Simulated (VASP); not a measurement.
# In16O23 (a cell with a defect) in VASP: single point with LDA

Aim: the single point of In16O23 (a cell with a defect) with LDA.

Program: VASP 6.6.1. These are calculated values, not measurements. Logs are shortened: lines on timing, memory, paths and dates and some standing lists are left out, and cuts for length are marked.

## Step 1: The cell of the first run

The cell holds a defect, 39 atoms: a = 7.971 Å, b = 7.971 Å, c = 7.971 Å, α = 87.00°, β = 87.00°, γ = 87.00°.

## Step 2: Single point, LDA

The input, INCAR:

```
SYSTEM = In16O23
  PREC = Accurate
  ENCUT = 520
  EDIFF = 1E-6
  ISMEAR = 0
  SIGMA = 0.01
  LREAL = Auto
  LASPH = .TRUE.
  NELM = 60
  ALGO = Normal
  ISIF = 2
  LWAVE = .FALSE.
  LCHARG = .FALSE.
  NELECT = 344.0
  NBANDS = 198
  LUSENCCL = .FALSE.
```

The input, KPOINTS:

```
Automatic mesh
0
G
  2 2 2
  0 0 0
```

The input, POSCAR:

```
In16O23
1.0
    0.0000000000      6.3358418540      4.8366666667
   -5.4870000000     -3.1679209270      4.8366666667
    5.4870000000     -3.1679209270      4.8366666667
In O
16 23
Direct
    0.3594093355      0.3555228034      0.3590437673
    0.3473020282      0.8636974641      0.8577745972
    0.8658104873      0.8720975843      0.3540151819
    0.8579474268      0.3568423719      0.8592403039
    0.1526979718      0.1422254028      0.1363025359
    0.1405906645      0.6409562327      0.6444771966
    0.6341895127      0.6459848181      0.1279024157
    0.6420525732      0.1407596961      0.6431576281
    0.6341159607      0.6528337789      0.6683332366
    0.6370937136      0.1366952002      0.1388704347
    0.1436494105      0.1459022417      0.6406732195
    0.1430587607      0.6397034624      0.1444456902
    0.8629062864      0.8611295653      0.8633047998
    0.8658840393      0.3316667634      0.3471662211
    0.3563505895      0.3593267805      0.8540977583
    0.3569412393      0.8555543098      0.3602965376
    0.7500000000      0.1044168493      0.8955831507
    0.2502145861      0.1008558481      0.3957370945
    0.2497854139      0.6042629055      0.8991441519
    0.3966748663      0.7496226220      0.6039279260
    0.3998932396      0.2520797795      0.1005217882
    0.8958032340      0.2490379462      0.5972893670
    0.8912804906      0.7417713888      0.1128312151
    0.6041967660      0.4027106330      0.7509620538
    0.6087195094      0.8871687849      0.2582286112
    0.1001067604      0.8994782118      0.7479202205
    0.1033251337      0.3960720740      0.2503773780
    0.2500000000      0.3987559816      0.6012440184
    0.2500000000      0.8937770945      0.1062229055
    0.7505701148      0.8900594721      0.5959546697
    0.7494298852      0.4040453303      0.1099405279
    0.6079996824      0.2494520414      0.3961361493
    0.5987789834      0.7701196852      0.8996403578
    0.0955555994      0.7432295319      0.3989720914
    0.1020846463      0.2510901700      0.8951562273
    0.4044444006      0.6010279086      0.2567704681
    0.3979153537      0.1048437727      0.7489098300
    0.9012210166      0.1003596422      0.2298803148
    0.8920003176      0.6038638507      0.7505479586
```

Potentials or basis: VASP PAW LDA potentials, release 64 (In_d, O).

The run is started by

```sh
cat potpaw_LDA.64/In_d/POTCAR potpaw_LDA.64/O/POTCAR > POTCAR
mpirun -np 1 vasp_std > vasp.out
```

OUTCAR:

```text
SYSTEM = In16O23
   PREC = Accurate
   ENCUT = 520
   EDIFF = 1E-6
   ISMEAR = 0
   LREAL = Auto
   LASPH = .TRUE.
   NELM = 60
   ISIF = 2
   NELECT = 344.0

 ion  position               nearest neighbor table
   1  0.359  0.356  0.359-  28 2.11  36 2.12  32 2.14  18 2.25  27 2.26  21 2.26   5 3.11  11 3.21
                            12 3.24  10 3.25   8 3.59   6 3.62   7 3.64  15 3.95  14 3.95  16 3.99
   2  0.347  0.864  0.858-  29 2.11  37 2.12  33 2.14  26 2.20  19 2.25  20 2.27   6 3.11   9 3.14
                            11 3.19  12 3.25   5 3.47   7 3.55   8 3.61  13 3.86  15 3.95  16 3.97
   3  0.866  0.872  0.354-  38 2.05  34 2.09  30 2.10  25 2.22  23 2.23  10 3.20  12 3.26   7 3.31
                             9 3.48   5 3.55   8 3.57   6 3.64  14 3.66  16 3.91  13 3.92
   4  0.858  0.357  0.859-  35 2.11  39 2.13  31 2.18  17 2.23  24 2.25  22 2.30   8 3.13   9 3.25
                            11 3.25  10 3.26   7 3.57   6 3.59   5 3.61  14 3.89  13 3.95  15 3.97
   5  0.153  0.142  0.136-  29 2.11  35 2.12  38 2.14  21 2.20  18 2.25  27 2.27   1 3.11  14 3.14
                            15 3.19  16 3.25   2 3.47   3 3.55   4 3.61  10 3.86  11 3.95  12 3.97
   6  0.141  0.641  0.644-  28 2.11  34 2.12  39 2.14  19 2.25  20 2.26  26 2.26   2 3.11  15 3.21
                            16 3.24  13 3.25   4 3.59   1 3.62   3 3.64  11 3.95   9 3.95  12 3.99
   7  0.634  0.646  0.128-  33 2.05  36 2.09  31 2.10  23 2.22  25 2.23  13 3.20  16 3.26   3 3.31
                            14 3.48   2 3.55   4 3.57   1 3.64   9 3.66  12 3.91  10 3.92
   8  0.642  0.141  0.643-  37 2.11  32 2.13  30 2.18  17 2.23  22 2.25  24 2.30   4 3.13  14 3.25
                            15 3.25  13 3.26   3 3.57   1 3.59   2 3.61   9 3.89  10 3.95  11 3.97
   9  0.634  0.653  0.668-  20 2.09  24 2.09  33 2.11  30 2.19  39 2.20  13 3.06   2 3.14   4 3.25
                             3 3.48  15 3.52  16 3.65   7 3.66   8 3.89   6 3.95
  10  0.637  0.137  0.139-  21 2.09  17 2.12  25 2.18  38 2.26  32 2.28  31 2.35  14 3.06   3 3.20
                             1 3.25   4 3.26  13 3.54  16 3.58  15 3.61   5 3.86   7 3.92   8 3.95
  11  0.144  0.146  0.641-  18 2.13  22 2.14  26 2.14  28 2.23  35 2.24  37 2.25  15 3.09   2 3.19
                             1 3.21   4 3.25  14 3.52  16 3.60  13 3.61   6 3.95   5 3.95   8 3.97
  12  0.143  0.640  0.144-  27 2.11  19 2.12  23 2.15  34 2.24  29 2.24  36 2.31  16 3.12   1 3.24
                             2 3.25   3 3.26  13 3.58  15 3.60  14 3.65   7 3.91   5 3.97   6 3.99
  13  0.863  0.861  0.863-  26 2.09  17 2.12  23 2.18  33 2.26  39 2.28  30 2.35   9 3.06   7 3.20
                             6 3.25   8 3.26  10 3.54  12 3.58  11 3.61   2 3.86   3 3.92   4 3.95
  14  0.866  0.332  0.347-  27 2.09  22 2.09  38 2.11  31 2.19  32 2.20  10 3.06   5 3.14   8 3.25
                             7 3.48  11 3.52  12 3.65   3 3.66   4 3.89   1 3.95
  15  0.356  0.359  0.854-  19 2.13  24 2.14  21 2.14  28 2.23  37 2.24  35 2.25  11 3.09   5 3.19
                             6 3.21   8 3.25   9 3.52  12 3.60  10 3.61   1 3.95   2 3.95   4 3.97
  16  0.357  0.856  0.360-  20 2.11  18 2.12  25 2.15  36 2.24  29 2.24  34 2.31  12 3.12   6 3.24
                             5 3.25   7 3.26  10 3.58  11 3.60   9 3.65   3 3.91   2 3.97   1 3.99
  17  0.750  0.104  0.896-  10 2.12  13 2.12   4 2.23   8 2.23
  18  0.250  0.101  0.396-  16 2.12  11 2.13   5 2.25   1 2.25
  19  0.250  0.604  0.899-  12 2.12  15 2.13   2 2.25   6 2.25
  20  0.397  0.750  0.604-   9 2.09  16 2.11   6 2.26   2 2.27
  21  0.400  0.252  0.101-  10 2.09  15 2.14   5 2.20   1 2.26
  22  0.896  0.249  0.597-  14 2.09  11 2.14   8 2.25   4 2.30
[... 15 lines left out ...]
  38  0.901  0.100  0.230-   3 2.05  14 2.11   5 2.14  10 2.26
  39  0.892  0.604  0.751-   4 2.13   6 2.14   9 2.20  13 2.28

  LATTYP: Found a trigonal (rhomboedric) cell.
 ALAT       =     7.9709620777
 COS(alpha) =     0.0522835256

  Lattice vectors:

 A1 = (   0.0000000000,   6.3358418540,   4.8366666667)
 A2 = (  -5.4870000000,  -3.1679209270,   4.8366666667)
 A3 = (   5.4870000000,  -3.1679209270,   4.8366666667)

Analysis of symmetry for initial positions (statically):
=====================================================================
 Subroutine PRICEL returns:
 Original cell was already a primitive cell.

 Routine SETGRP: Setting up the symmetry group for a
 trigonal (rhombohedral) supercell.

 Subroutine GETGRP returns: Found  2 space group operations
 (whereof  1 operations were pure point group operations)
 out of a pool of 12 trial point group operations.

The static configuration has the point symmetry C_1 .
 The point group associated with its full space group is C_2 .

Analysis of symmetry for dynamics (positions and initial velocities):
=====================================================================
 Subroutine PRICEL returns:
 Original cell was already a primitive cell.

 Routine SETGRP: Setting up the symmetry group for a
 trigonal (rhombohedral) supercell.

 Subroutine GETGRP returns: Found  2 space group operations
 (whereof  1 operations were pure point group operations)
 out of a pool of 12 trial point group operations.

The dynamic configuration has the point symmetry C_1 .
 The point group associated with its full space group is C_2 .

 Subroutine INISYM returns: Found  2 space group operations
 (whereof  1 operations are pure point group operations),
 and found     1 'primitive' translations

[... 114 lines left out ...]

  Shift w.r.t. Gamma in fractional coordinates (k-lattice)
     0.000000000  0.000000000  0.000000000

 Subroutine IBZKPT returns following result:
 ===========================================

 Found      6 irreducible k-points:

 Following reciprocal coordinates:
            Coordinates               Weight
  0.000000  0.000000  0.000000      1.000000
  0.500000  0.000000  0.000000      1.000000
  0.000000  0.500000  0.000000      2.000000
  0.500000  0.500000  0.000000      2.000000
  0.000000  0.500000  0.500000      1.000000
  0.500000  0.500000  0.500000      1.000000
   k-points           NKPTS =      6   k-points in BZ     NKDIM =      6   number of bands    NBANDS=    198
   number of dos      NEDOS =    301   number of ions     NIONS =     39
   total plane-waves  NPLWV = 216000
   dimension x,y,z NGX =    60 NGY =   60 NGZ =   60
   dimension x,y,z NGXF=   120 NGYF=  120 NGZF=  120
   ions per type =              16  23
   NGX,Y,Z   is equivalent  to a cutoff of  12.51, 12.51, 12.51 a.u.
   NGXF,Y,Z  is equivalent  to a cutoff of  25.03, 25.03, 25.03 a.u.
 SYSTEM =  In16O23
   PREC   = accura    normal or accurate (medium, high low for compatibility)
   ISTART =      0    job   : 0-new  1-cont  2-samecut
   ICHARG =      2    charge: 1-file 2-atom 10-const
   ISPIN  =      1    spin polarized calculation?
   LNONCOLLINEAR =      F non collinear calculations
   LSORBIT =      F    spin-orbit coupling
   LASPH  =      T    aspherical Exc in radial PAW
   ENCUT  =  520.0 eV  38.22 Ry    6.18 a.u.  14.82 14.82 14.82*2*pi/ulx,y,z
   NELM   =     60;   NELMIN=  2; NELMDL= -5     # of ELM steps
   EDIFF  = 0.1E-05   stopping-criterion for ELM
   LREAL  =      T    real-space projection
   EDIFFG = 0.1E-04   stopping-criterion for IOM
   NSW    =      0    number of steps for IOM
[... 5 lines left out ...]
   TEBEG  =    0.0;   TEEND  =   0.0 temperature during run
   PSTRESS=    0.0 pullay stress
   NELECT =     344.0000    total number of electrons
   NUPDOWN=      -1.0000    fix difference up-down
   EMIN   =  10.00;   EMAX   =-10.00  energy-range for DOS
   EFERMI =   0.00;   METHOD = LEGACY
   ISMEAR =     0;   SIGMA  =   0.01  broadening in eV -4-tet -1-fermi 0-gaus
   EFERMI_NEDOS =   21; number of points for ismear=-14 and -15
   IALGO  =     38    algorithm
   IMIX   =      4    mixing-type and parameters
     AMIX     =   0.40;   BMIX     =  1.00
     AMIX_MAG =   1.60;   BMIX_MAG =  1.00
  volume/ion in A,a.u.               =      12.93        87.28
  Fermi-wavevector in a.u.,A,eV,Ry     =   1.440983  2.723062 28.251558  2.076431
  Thomas-Fermi vector in A             =   2.559666
   LORBIT       =      0    0 simple, 1 ext, 2 COOP (PROOUT), +10 PAW based schemes
   GGA     = CA    functional components
   LHFCALC =     F    Hartree Fock is set to
   AEXX    =    0.0000 exact exchange contribution
   IVDW    =     0    specifies the selected vdW correction
   LEPSILON=     F    determine dielectric tensor
   LRPA    =     F    only Hartree local field effects (RPA)
 non-spin polarized calculation
 Gauss-broadening in eV      SIGMA  =   0.01
  energy-cutoff  :      520.00
  volume of cell :      504.44
 maximum number of plane-waves:     13595
 NGX is ok and might be reduce to    60
   NGX = 29   NGY = 29   NGZ = 29

 number of electron     343.9999987 magnetization

 Free energy of the ion-electron system (eV)
  ---------------------------------------------------
  ext. energy  EPLUGINS =         0.00000000
  ---------------------------------------------------
  free energy    TOTEN  =      -259.13256043 eV

  energy without entropy =     -259.13256043  energy(sigma->0) =     -259.13256043

 E-fermi :   5.2843     XC(G=0): -11.5891

 val. band max:        5.2393874267   @ k =   0.0000   0.0000   0.0000
 cond. band min:       5.9291684228   @ k =   0.0000   0.0000   0.0000
 fundamental gap:      0.6897809961
 Fermi energy:         5.2843296114

 k-point     1 :       0.0000    0.0000    0.0000
  band No.  band energies     occupation
      1     -12.2468      2.00000
      2     -11.9721      2.00000
      3     -11.7826      2.00000
      4     -11.7434      2.00000
      5     -11.6492      2.00000
      6     -11.5786      2.00000
[... 1111 lines left out ...]
    183      10.7963      0.00000
    184      10.8588      0.00000
 [bands above 184 left out]

------------------------ aborting loop because EDIFF is reached ----------------------------------------

  FORCE on cell =-STRESS in cart. coord.  units (eV):
  Direction    XX          YY          ZZ          XY          YZ          ZX
  --------------------------------------------------------------------------------------
  -------------------------------------------------------------------------------------
  Total      -29.3634956    -29.9536823    -32.1620951      0.0000000     -1.3420572      0.0000000
  in kB      -93.2634842    -95.1380182   -102.1523149      0.0000000     -4.2626033      0.0000000
  external PRESSURE =     -96.8512724 kB  Pullay stress =       0.0000000 kB

 VOLUME and BASIS-vectors are now :
 -----------------------------------------------------------------------------
  energy-cutoff  :      520.00
  volume of cell :      504.44
      direct lattice vectors                 reciprocal lattice vectors
     0.000000000  6.335841854  4.836666667     0.000000000  0.105221482  0.068917988
    -5.487000000 -3.167920927  4.836666667    -0.091124476 -0.052610741  0.068917988
     5.487000000 -3.167920927  4.836666667     0.091124476 -0.052610741  0.068917988

 POSITION                                       TOTAL-FORCE (eV/Angst)
 -----------------------------------------------------------------------------------
      0.01932      0.01347      5.19446        -0.019188     -0.010309      0.005621
     -0.03250     -3.25304     10.00597         0.006408      0.014645      0.005194
     -2.84272      1.60141     10.11794         0.022591      0.006326     -0.003824
      2.75666      1.58337     10.03139         0.001549      0.003892      0.001192
     -0.03250      0.08512      2.08570         0.006408     -0.014645     -0.005194
      0.01932     -3.18139      6.89720        -0.019188      0.010309     -0.005621
[... 31 lines left out ...]
      0.71068      4.66382      5.95617        -0.014420      0.015399     -0.019376
      0.80486      1.36090     10.86515        -0.007254      0.002502      0.004331
 -----------------------------------------------------------------------------------
    total drift:                               -0.069152     -0.000001     -0.000002

  FREE ENERGIE OF THE ION-ELECTRON SYSTEM (eV)
  ---------------------------------------------------
  free  energy   TOTEN  =      -259.1325604334 eV

  energy  without entropy=     -259.1325604334  energy(sigma->0) =     -259.13256043
```

Wall time 5 min (1 × NVIDIA H100 80GB with 1 thread of Intel Xeon Platinum 8481C at 2.70GHz (Sapphire Rapids), shared host); peak memory 1.6 GiB.

Results:

```
Free energy   : -259.1326 eV
Largest force : 0.030 eV/Å
```

Forces in eV/Å, atoms in the order of the input:
```
In  -0.019 -0.010  0.006
In   0.006  0.015  0.005
In   0.023  0.006 -0.004
In   0.002  0.004  0.001
In   0.006 -0.015 -0.005
In  -0.019  0.010 -0.006
In   0.023 -0.006  0.004
In   0.002 -0.004 -0.001
In  -0.013  0.024 -0.012
In   0.010  0.007  0.018
In   0.012 -0.001  0.007
In  -0.008  0.002  0.000
In   0.010 -0.007 -0.018
In  -0.013 -0.024  0.012
In   0.012  0.001 -0.007
In  -0.008 -0.002  0.000
O   -0.017  0.000  0.000
O   -0.006 -0.002 -0.003
O   -0.006  0.002  0.003
O   -0.001 -0.011 -0.012
O   -0.001 -0.004  0.009
O    0.003 -0.015  0.001
O    0.013  0.004 -0.004
O    0.003  0.015 -0.001
O    0.013 -0.004  0.004
O   -0.001  0.004 -0.009
O   -0.001  0.011  0.012
O    0.000  0.000  0.000
O    0.017  0.000  0.000
O    0.000 -0.001  0.006
O    0.000  0.001 -0.006
O   -0.007 -0.003 -0.004
O   -0.014 -0.015  0.019
O    0.002  0.003 -0.003
O    0.000  0.008  0.000
O    0.002 -0.003  0.003
O    0.000 -0.008  0.000
O   -0.014  0.015 -0.019
O   -0.007  0.003  0.004
```

Levels at points of the mesh, in eV from the Fermi level:
```tsv
k point	band 170	band 171	band 172	band 173	band 174	band 175
(0.00, 0.00, 0.00)	-0.11	-0.08	-0.04	0.64	3.47	4.24
(0.50, 0.00, 0.00)	-0.19	-0.18	-0.05	2.11	2.89	4.06
(0.00, 0.50, 0.00)	-0.21	-0.18	-0.09	2.13	2.68	4.08
(0.50, 0.50, 0.00)	-0.17	-0.13	-0.08	2.48	3.47	3.74
(0.00, 0.50, 0.50)	-0.17	-0.15	-0.05	2.48	3.39	3.67
(0.50, 0.50, 0.50)	-0.14	-0.11	-0.08	2.61	3.76	4.16
```

Caveat: the cell carries a net charge on a neutralising background, which shifts energy and pressure; the cell is charged against a uniform background, so pressure and absolute levels hang on convention; spin-orbit coupling is left out, which moves the levels of the heavy elements.
